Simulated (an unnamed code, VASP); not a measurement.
**Cross-check of WS2 between VASP and the unnamed code**

Wanted: the spread between two codes on one cell, functional and k mesh. The cell is taken from a series of runs on this material, whose earlier steps may have relaxed, scaled, displaced or heated it; both programs get it as it stands.

Method: plane waves, with VASP 6.6.1 beside it; LDA and LDA, spin-orbit coupling, in the unnamed code.

### 1. The starting structure

The cell holds 3 atoms: 1 W and 2 S. Cell: a = 3.126 Å, b = 3.126 Å, c = 29.400 Å, α = 90.0°, β = 90.0°, γ = 120.0°. It derives from S2W1. Vacuum lies along c.

As a file:

```cif
data_structure
_symmetry_space_group_name_H-M 'P 1'
_symmetry_Int_Tables_number 1
_cell_length_a 3.1257
_cell_length_b 3.1257
_cell_length_c 29.4000
_cell_angle_alpha 90.000
_cell_angle_beta 90.000
_cell_angle_gamma 120.000
_cell_volume 248.75
loop_
_atom_site_label
_atom_site_type_symbol
_atom_site_fract_x
_atom_site_fract_y
_atom_site_fract_z
_atom_site_occupancy
W1 W 0.33333 0.66667 0.50000 1
S2 S 0.66667 0.33333 0.55307 1
S3 S 0.66667 0.33333 0.44693 1
```

### 2. VASP: single point, LDA

With cell and atoms fixed, the geometry can't cause a difference; cores, projectors, grids and the points listed under the comparison can.

Lines of VASP's logs that name or quote its potential files are left out.

INCAR reads:

```
SYSTEM = WS2
PREC = Accurate
ENCUT = 520
EDIFF = 1E-06
NELM = 120
ISMEAR = -1
SIGMA = 0.02
LREAL = .FALSE.
ALGO = Normal
GGA = PW92
NBANDS = 15
LASPH = .TRUE.
LORBIT = 11
LWAVE = .FALSE.
LCHARG = .FALSE.
ISIF = 2
LDIPOL = .TRUE.
IDIPOL = 3
DIPOL = 0.5 0.5 0.5
LVHAR = .TRUE.
GGA_COMPAT = .FALSE.
EFERMI = MIDGAP
NELMDL = -8
KPAR = 2
```

POSCAR reads:

```
WS2
1.0
    3.1256831857      0.0000000000      0.0000000000
   -1.5628415929      2.7069210430      0.0000000000
    0.0000000000      0.0000000000     29.4000000000
W S
1 2
Direct
    0.3333333333      0.6666666667      0.5000000000
    0.6666666666      0.3333333334      0.5530747806
    0.6666666666      0.3333333334      0.4469252194
```

KPOINTS reads:

```
Automatic mesh
0
Gamma
9 9 1
0 0 0
```

PAW data sets: W and S (LDA family, release 64).

Command:

```
$ mpirun -np 2 vasp_std
```

Numbers of over 12 decimals in the logs are rounded to 6 here.

The log of the run:

```text
[banner, memory and clock lines left out]
running    2 mpi-ranks, on    1 nodes
 distrk:  each k-point on    1 cores,    2 groups
 distr:  one band on    1 cores,    1 groups

 POSCAR found type information on POSCAR W S
 POSCAR found :  2 types and       3 ions
|                                                                             |
|               ----> ADVICE to this user running VASP <----                  |
|                                                                             |
|     You enforced a specific xc type in the INCAR file but a different       |
|     [... a line on the potential file left out ...]
|     I HOPE YOU KNOW WHAT YOU ARE DOING!                                     |
|                                                                             |

 LDA part: xc-table for (Slater(with rela. corr.)+PW92), standard interpolation
 POSCAR, INCAR and KPOINTS ok, starting setup
 FFT: planning ... GRIDC
 FFT: planning ... GRID_SOFT
 FFT: planning ... GRID
 WAVECAR not read
 entering main loop
       N       E                     dE             d eps       ncg     rms          rms(c)
DAV:   1     0.137484204428E+03    0.13748E+03   -0.57997E+03   360   0.854E+02
DAV:   2    -0.982253239028E+01   -0.14731E+03   -0.13556E+03   609   0.161E+02
DAV:   3    -0.272545890452E+02   -0.17432E+02   -0.17292E+02   500   0.701E+01
DAV:   4    -0.275965629601E+02   -0.34197E+00   -0.34012E+00   473   0.127E+01
DAV:   5    -0.276054477935E+02   -0.88848E-02   -0.88803E-02   493   0.198E+00
DAV:   6    -0.276058764469E+02   -0.42865E-03   -0.42865E-03   511   0.438E-01
DAV:   7    -0.276058915036E+02   -0.15057E-04   -0.15056E-04   508   0.739E-02
DAV:   8    -0.276058921347E+02   -0.63103E-06   -0.63107E-06   448   0.149E-02    0.294E+01
DAV:   9    -0.264664316770E+02    0.11395E+01   -0.29183E+00   484   0.119E+01    0.127E+01
DAV:  10    -0.263111269404E+02    0.15530E+00   -0.10467E+00   465   0.793E+00    0.587E+00
DAV:  11    -0.262351301090E+02    0.75997E-01   -0.15645E-01   444   0.351E+00    0.909E-01
DAV:  12    -0.262343199811E+02    0.81013E-03   -0.28881E-02   507   0.118E+00    0.519E-01
DAV:  13    -0.262326767215E+02    0.16433E-02   -0.82403E-03   472   0.620E-01    0.169E-01
DAV:  14    -0.262327557212E+02   -0.79000E-04   -0.61755E-04   451   0.206E-01    0.401E-02
[...]
DAV:  19    -0.262335352708E+02   -0.95632E-04   -0.63411E-06   444   0.875E-03    0.203E-03
DAV:  20    -0.262335515690E+02   -0.16298E-04   -0.28064E-07   426   0.212E-03    0.148E-03
DAV:  21    -0.262335764543E+02   -0.24885E-04   -0.18482E-06   382   0.348E-03    0.697E-04
DAV:  22    -0.262335810380E+02   -0.45836E-05   -0.95700E-08   397   0.959E-04    0.553E-04
DAV:  23    -0.262335882510E+02   -0.72130E-05   -0.24423E-07   370   0.121E-03    0.318E-04
DAV:  24    -0.262335906907E+02   -0.24397E-05   -0.61665E-08   390   0.723E-04    0.154E-04
DAV:  25    -0.262335922007E+02   -0.15100E-05   -0.32709E-08   362   0.508E-04    0.151E-04
DAV:  26    -0.262335925361E+02   -0.33545E-06   -0.51134E-09   369   0.264E-04
   1 F= -.26233593E+02 E0= -.26233593E+02  d E =-.110502E-22
```

Parts of OUTCAR (step 2):

```text
ion  position               nearest neighbor table
   1  0.333  0.667  0.500-   2 2.39   3 2.39   2 2.39   3 2.39   2 2.39   3 2.39
   2  0.667  0.333  0.553-   1 2.39   1 2.39   1 2.39
   3  0.667  0.333  0.447-   1 2.39   1 2.39   1 2.39

  LATTYP: Found a hexagonal cell.
 ALAT       =     3.1256831857
 C/A-ratio  =     9.4059436780

 Subroutine GETGRP returns: Found 12 space group operations
 (whereof 12 operations were pure point group operations)

The static configuration has the point symmetry D_3h.

 Found     12 irreducible k-points:

   k-points           NKPTS =     12   k-points in BZ     NKDIM =     12   number of bands    NBANDS=     15

   dimension x,y,z NGX =    24 NGY =   24 NGZ =  224
   dimension x,y,z NGXF=    48 NGYF=   48 NGZF=  448

   ENCUT  =  520.0 eV  38.22 Ry    6.18 a.u.   5.81  5.81 54.66*2*pi/ulx,y,z

   NELECT =      18.0000    total number of electrons

 k-points in reciprocal lattice and weights: Automatic mesh
   0.00000000  0.00000000  0.00000000       0.012
   0.11111111 -0.00000000  0.00000000       0.074
   0.22222222  0.00000000  0.00000000       0.074
   0.33333333 -0.00000000  0.00000000       0.074
   0.44444444  0.00000000  0.00000000       0.074
   0.11111111  0.11111111  0.00000000       0.074
   0.22222222  0.11111111  0.00000000       0.148
   0.33333333  0.11111111  0.00000000       0.148
   0.44444444  0.11111111  0.00000000       0.074
   0.22222222  0.22222222  0.00000000       0.074
   0.33333333  0.22222222  0.00000000       0.148
   0.33333333  0.33333333  0.00000000       0.025

 dipolmoment           0.000000      0.000000      0.000000 electrons x Angstroem

 average (electrostatic) potential at core
       1 -49.3172       2 -95.2797       3 -95.2797

 E-fermi :  -2.4694

 k-point     1 :       0.0000    0.0000    0.0000
  band No.  band energies     occupation
    ...
      5      -6.3379      2.00000
      6      -5.6603      2.00000
      7      -5.0232      2.00000
      8      -5.0232      2.00000
      9      -3.6338      2.00000
     10      -0.4030      0.00000
     11      -0.4030      0.00000
     12      -0.2141      0.00000
     13      -0.2141      0.00000
     14       1.7873      0.00000
    ...

 k-point     2 :       0.1111   -0.0000    0.0000
  band No.  band energies     occupation
    ...
      5      -6.2762      2.00000
      6      -6.1200      2.00000
      7      -5.3487      2.00000
      8      -4.7820      2.00000
      9      -3.7223      2.00000
     10      -0.7362      0.00000
     11      -0.5627      0.00000
     12      -0.4069      0.00000
     13      -0.0226      0.00000
     14       2.2202      0.00000
    ...

 k-point     3 :       0.2222    0.0000    0.0000
  band No.  band energies     occupation
    ...
      5      -7.2141      2.00000
      6      -5.9978      2.00000
      7      -5.5613      2.00000
      8      -4.9861      2.00000
      9      -4.2234      2.00000
     10      -1.1669      0.00000
     11      -0.7249      0.00000
     12      -0.3235      0.00000
     13       0.6978      0.00000
     14       2.9127      0.00000
    ...

  Total       -0.1257293     -0.1257293     -0.0780823      0.0000000      0.0000000     -0.0000000
  in kB       -0.8098026     -0.8098026     -0.5029161      0.0000000      0.0000000     -0.0000000
  external PRESSURE =      -0.7075071 kB  Pullay stress =       0.0000000 kB

  energy-cutoff  :      520.00
  volume of cell :      248.75
      direct lattice vectors                 reciprocal lattice vectors
     3.125683186  0.000000000  0.000000000     0.319930057  0.184711705  0.000000000
    -1.562841593  2.706921043  0.000000000     0.000000000  0.369423409  0.000000000
     0.000000000  0.000000000 29.400000000     0.000000000  0.000000000  0.034013605

 POSITION                                       TOTAL-FORCE (eV/Angst)
 -----------------------------------------------------------------------------------
     -0.00000      1.80461     14.70000        -0.000000      0.000000      0.000000
      1.56284      0.90231     16.26040         0.000000     -0.000000     -0.016564
      1.56284      0.90231     13.13960         0.000000     -0.000000      0.016564
 -----------------------------------------------------------------------------------
    total drift:                                0.000000     -0.000000     -0.000000

  FREE ENERGIE OF THE ION-ELECTRON SYSTEM (eV)
  ---------------------------------------------------
  free  energy   TOTEN  =       -26.2335925361 eV

  energy  without entropy=      -26.2335925361  energy(sigma->0) =      -26.23359254

 vacuum level on the upper side and lower side of the slab         2.469         2.469

 total charge
# of ion       s       p       d       tot
------------------------------------------
    1        0.579   0.743   4.353   5.676
    2        1.358   2.367   0.000   3.725
    3        1.358   2.367   0.000   3.725
--------------------------------------------------
tot          3.294   5.478   4.353  13.125

[... 3 further parts left out ...]
```

This run has no spin polarisation, so a moment on W, if there is one, isn't seen.

### 3. The unnamed code: single point, LDA

The unnamed code runs on its PAW soft_1 files.

The same cell, functional (in two slightly different forms), mesh and smearing now go to the unnamed code, which takes its cutoff from its data sets.

input.yaml reads:

```yaml
crystal:
  lattice:
    - [3.1256831857, 0.0, 0.0]
    - [-1.5628415929, 2.706921043, 0.0]
    - [0.0, 0.0, 29.4]
  atoms:
    - { symbol: W, position: [0.3333333333, 0.6666666667, 0.5] }
    - { symbol: S, position: [0.6666666667, 0.3333333333, 0.5530747806] }
    - { symbol: S, position: [0.6666666667, 0.3333333333, 0.4469252194] }
  periodic: [true, true, false]
kpoints:
  mp_grid: { grid: [9, 9, 1] }
  band_path:
    path:
      - [0, 0, 0]
      - [0.5, 0, 0]
      - [0.3333333333333, 0.3333333333333, 0]
      - [0, 0, 0]
    npoints: 10
hamiltonian:
  xc: lda
  pseudopotentials: { kind: paw, paw: { folder: soft_1 }, xc_functional: pbe }
scf:
  occupations: { method: fermi_dirac, width: 0.02 }
  n_extra_bands: 5
output:
  eigenvalues: true
  forces: true
  stress: true
  write_density: true
  write_potential: true
  elf: true
  volumetric_format: npy
```

Command:

```
$ dft run input.yaml --threads 2 --pin off --max-ram 92160MiB --backend cuda --events-out ev --progress --plain --runs-dir out --devices 1 --max-vram 13GiB
```

The log of the run:

```text
scf.n_extra_bands = 5 over 13 filled bands (N_el = 26.0): the run solves 18 bands
GPUs: using 1 of 1 available (devices: 1).
Engine: dft, x86_64-unknown-linux-gnu
Pseudopotentials: kind: paw
Pseudopotential: W, paw, valence charge 14, recommended cutoff 420 eV (normal), soft_1/W.paw
Pseudopotential: S, paw, valence charge 6, recommended cutoff 420 eV (normal), soft_1/S.paw
Functional definition: SPW92
  exchange = slater_x
  correlation = pw_c
device memory: the entry about to start is reckoned to put 1.6 GiB on a device that reports 52.3 GiB free (of which the cap on the GPU budget leaves the run 13.0 GiB)
GPU FFT provider: cuFFT
GPU libraries: cuBLAS 13.8.2, cuFFT 12.4.0, cuSOLVER 12.3.4
Crystal: 3 atoms, lattice volume = 248.753 Å³
Basis set: ecut = 420 eV, 4815 PW (Γ)
Bands: 18, of which v1, the nominal top of the filled ones, is band 13 counted from 1 (12 counted from 0)
Symmetry: 12 space group operations
Space group: P-6m2 (ITA 187), of the structure as read, at distance tolerance 6.3e-5 Å
k-points: 12 of 81 (time reversal used)
Non-local potential: W, projectors of the file, l = 0: 3, l = 1: 2, l = 2: 2, l = 3: 1
Non-local potential: S, projectors of the file, l = 0: 2, l = 1: 2, l = 2: 1
PAW form: soft (Blöchl's): semilocal exchange-correlation on the pseudo side does not see the compensation charge
PAW frozen core: W, regenerated for the run's functional, and the local potential with it (the file was generated under x = pbe(κ = 0.804, μ = 0.219515), c = pbe(β = 0.066725))
PAW frozen core: S, regenerated for the run's functional, and the local potential with it (the file was generated under x = pbe(κ = 0.804, μ = 0.219515), c = pbe(β = 0.066725))
PAW one-centre angular grid: W, 590 points (default); XC on 64 Gauss nodes
PAW one-centre angular grid: S, 110 points (default); XC on 64 Gauss nodes
Initial density: superposition of atomic densities (neutral atoms: chi_scale 0, normalization atom)
Initial wavefunctions: pseudopotential atomic-orbital guess
GPU buffer pool allocated for 115200 grid points (all kernels)
GPU transforms: local potential and band sums: pruned to the plane-wave sphere, on 24×24×200
Functional: x = slater, c = lda
SCF iter   1: F=—  HF=-11872.892751 eV  |F-HF|=—  |Δ(HF+E_count)|=         —  Δρ=2.04e-2  dr2=1.31e0  ethr=3.10e-3  ⟨swp⟩=19.8  Hψ=2639  notcnv=0
preconditioner: auto → none  [insulator: Δε(μ)=1.905 eV  Ē_g=9.800 eV  σ=0.020 eV  W_gap=1.00  n_scr=16 (ndim 8)  ℏωp=10.0 eV  f_vac=0.756  D(μ)=0.00/eV (n_scr^D=0)  ε∞_Penn≈2.0]
SCF iter   2: F=—  HF=-11872.459551 eV  |F-HF|=—  |Δ(HF+E_count)|=   4.33e-1  Δρ=7.84e-3  dr2=1.51e-1  ethr=3.10e-3  ⟨swp⟩=4.8  Hψ=658  notcnv=0  defer=12
SCF iter   3: F=—  HF=-11872.457567 eV  |F-HF|=—  |Δ(HF+E_count)|=   1.98e-3  Δρ=5.69e-3  dr2=2.18e-1  ethr=5.79e-4  ⟨swp⟩=4.4  Hψ=554  notcnv=0  defer=12
SCF iter   4: F=—  HF=-11872.425351 eV  |F-HF|=—  |Δ(HF+E_count)|=   3.22e-2  Δρ=3.14e-3  dr2=2.93e-2  ethr=5.79e-4  ⟨swp⟩=4.0  Hψ=471  notcnv=0  defer=12
SCF iter   5: F=—  HF=-11872.420718 eV  |F-HF|=—  |Δ(HF+E_count)|=   4.63e-3  Δρ=8.78e-4  dr2=3.24e-3  ethr=1.13e-4  ⟨swp⟩=3.4  Hψ=416  notcnv=0  defer=12
SCF iter   6: F=—  HF=-11872.420267 eV  |F-HF|=—  |Δ(HF+E_count)|=   4.51e-4  Δρ=1.26e-4  dr2=2.42e-5  ethr=1.25e-5  ⟨swp⟩=3.5  Hψ=477  notcnv=0  defer=12
SCF iter   7: F=—  HF=-11872.420384 eV  |F-HF|=—  |Δ(HF+E_count)|=   1.17e-4  Δρ=5.96e-5  dr2=1.52e-5  ethr=9.32e-8  ⟨swp⟩=3.4  Hψ=502  notcnv=0  defer=12
SCF iter   8: F=—  HF=-11872.420381 eV  |F-HF|=—  |Δ(HF+E_count)|=   2.78e-6  Δρ=1.34e-5  dr2=7.41e-7  ethr=5.86e-8  ⟨swp⟩=3.1  Hψ=349  notcnv=0  defer=12
SCF iter   9: F=-11872.420381 eV  HF=-11872.420381 eV  |F-HF|=4.20e-9  |Δ(HF+E_count)|=   8.40e-8  Δρ=2.04e-6  dr2=7.42e-9  ethr=3.85e-10  ⟨swp⟩=29.7  Hψ=2774  notcnv=0
SCF 1 converged in 9 iterations: F = -11872.420381 eV  dr2 = 7.42e-9
  greatest PAW one-centre occupation: 0.999 electrons in one spin orbital (limit 2), on the W atom at site 0 (counted from 0), in its partial waves of l = 0
device memory: the entry about to start is reckoned to put 1.5 GiB on a device that reports 56.5 GiB free (of which the cap on the GPU budget leaves the run 13.0 GiB)
NSCF: frozen V_eff on 31 k-points, pencils in batches of 32, up to order 80
WARN: The output density's exchange-correlation potential varies sharply where the density is thin. Do not read a vacuum level from v_tot or v_xc, or from such a field of the output density. On a cell that repeats whose density bears no net charge and no dipole along the vacuum's axis use v_es (v_loc + v_h of the components); under efield.dipole_correction with no amplitude use v_es + v_field, which holds any externa [...]
SCF converged after 9 iterations
Free energy (F): -11872.420381 eV
Harris-Foulkes:  -11872.420381 eV  (|F-HF|=4.20e-9)
Internal energy: -11872.420381 eV  (E = F + TS)
E sigma→0 (E₀):  -11872.420381 eV
Fermi energy:    -4.951645 eV
--- Per-component energies (eV) ---
  E_band       = -628.346806
  E_kinetic    = 638.060617
  E_local      = -44355.673411  (includes V_loc(G=0)·N_el)
  E_nonlocal   = 51.940287
  E_hartree    = 21812.244019
  E_xc         = -443.634060
  E_vxc        = -399.175976  (∫ρ·V_xc dr)
  E_paw        = -9478.432268  (= ΣΔE_a)
  E_vpaw       = -187.986266  (= ΣTr[D̂ρ^β])
  E_aug_tail   = 0.000151  (compensation charges beyond the density's cutoff)
  E_ewald      = 19902.484639
  E_core_change = 0.589645  (= ΣΔE_core)
  E_smearing   = -0.000000  (= −TS)
  E_closure    = -0.000000  (closes the sum)
  Σ components = -11872.420381   (vs F -11872.420381, Δ=0.00e0)
--- Forces (eV/Å), atoms counted from 1 ---
  atom   1  W      0.00000000     0.00000000     0.00000000
  atom   2  S      0.00000000    -0.00000000     0.00411744
  atom   3  S      0.00000000    -0.00000000    -0.00411744
  max |Σ_I F_I| component: 9.71e-17 eV/Å
--- 2D stress c σ (N/m, compression-positive) ---
        0.000040       0.000000       0.000000
        0.000000       0.000040       0.000000
        0.000000       0.000000       0.000000
  P = ½ c Tr σ = 0.0000 N/m
--- Band table (eV; the first three rows and the last of 12) ---
  k-point 0: bands = [... 9 lower, -8.1458, -7.5042, -7.5042, -6.0993, -2.8920, -2.8920, -2.6973, -2.6973, ... 1 higher]
  k-point 1: bands = [... 9 lower, -8.5999, -7.8299, -7.2640, -6.1880, -3.2207, -3.0494, -2.8895, -2.5073, ... 1 higher]
  k-point 2: bands = [... 9 lower, -8.4790, -8.0434, -7.4652, -6.6931, -3.6480, -3.2028, -2.8096, -1.7777, ... 1 higher]
  k-point 11: bands = [... 9 lower, -9.8085, -9.2477, -8.3240, -5.9448, -3.9582, -2.6470, -1.7030, -0.0554, ... 1 higher]
```

It took 8.8 s on 1 × NVIDIA H100 80GB HBM3 (shared by up to 6 runs) with 2 threads of AMD EPYC 7R13 (Zen 3), shared host; peak memory 0.93 GiB.

Reading the cycles: dr2 is the Hartree energy of the density residual (eV), the measure of convergence; HF is the Harris–Foulkes estimate of the energy, which meets the free energy F at convergence.

### 4. Differences

Known differences besides the potentials themselves: the unnamed code cuts the interaction across the vacuum, VASP repeats the sheet with a dipole correction (LDIPOL); the data sets hold 26 valence electrons in the unnamed code (on its PAW soft_1 files) and 18 in VASP; the cutoff is 420 eV in the unnamed code and 520 eV in VASP; VASP's log shows a relativistic correction to its local exchange, the unnamed code's none. Total energies have different zeros and are not compared.

Both answers:

| quantity | unnamed code | VASP | difference |
| --- | --- | --- | --- |
| gap on the k mesh (eV) | 1.987 | 1.994 | -0.007 |

The largest component of a force difference here is 21 meV/Å. A gap on the mesh is an upper bound, since the band edges may lie between its points; neither run holds spin-orbit coupling, which can move the band edges of a compound of W. Where the cell holds vacuum, a pressure given here is an average over it and none of the material.

(Part 1 of 2 ends here.)

[Lines on the potential files, build, host, timing and source positions are cut from VASP's logs without a mark.]

[Logs are printed without paths, hosts, clocks, repeated set-up lines and the standing remarks that a program may print on its own settings, such as how far it seeks lower states.]

[Hosts, paths, dates, database ids (printed as entryN), source tags and the programs' standing remarks are cut or masked in the printed files.]

[VASP runs that did not converge can be left out without a line of their own.]
